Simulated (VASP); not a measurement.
Fe2O3 (corundum): the band gap from VASP (plane waves, PAW) at several levels of theory. Gaps are without spin-orbit coupling. Each level names its cell: its own relaxed one, PBE's, or the starting one. A gap is the smallest over the k-mesh and a band path; hybrids may have named points in place of the path, and GW has the mesh alone. PBE+U has U = 5.3 eV on Fe (Dudarev's form). All the levels shown are antiferromagnetic, with the same pattern of signs.

```tsv
level	band gap (eV)
PBE+U (own cell)	2.61
PBEsol (own cell)	0.38
r2SCAN (own cell)	1.50
```

The cell of the PBE+U (own cell) run:

```cif
data_Fe4O6
_chemical_formula_sum 'Fe4 O6'
_space_group_name_H-M_alt 'P 1'
_space_group_IT_number 1
_cell_length_a 5.46165
_cell_length_b 5.46165
_cell_length_c 5.46165
_cell_angle_alpha 55.265
_cell_angle_beta 55.265
_cell_angle_gamma 55.265
loop_
_space_group_symop_operation_xyz
  'x, y, z'
loop_
_atom_site_label
_atom_site_type_symbol
_atom_site_fract_x
_atom_site_fract_y
_atom_site_fract_z
_atom_site_occupancy
Fe1 Fe 0.85359 0.85359 0.85359 1
Fe2 Fe 0.35359 0.35359 0.35359 1
Fe3 Fe 0.14641 0.14641 0.14641 1
Fe4 Fe 0.64641 0.64641 0.64641 1
O1 O 0.44465 0.05535 0.75000 1
O2 O 0.05535 0.75000 0.44465 1
O3 O 0.55535 0.94465 0.25000 1
O4 O 0.25000 0.55535 0.94465 1
O5 O 0.94465 0.25000 0.55535 1
O6 O 0.75000 0.44465 0.05535 1
```
Starting moments (μB, in the order of the record's atoms Fe Fe Fe Fe O O O O O O): 4.3 -4.3 4.3 -4.3 0.0 0.0 0.0 0.0 0.0 0.0.

Only levels that ran to the end are used. Left out are those held back, those with too coarse a band path, GW runs whose mesh misses a band edge, hybrids' fits of cells that aren't cubic and levels without matching references; a question may draw on a part of the rest.

The compound is Fe2O3 in the corundum structure.
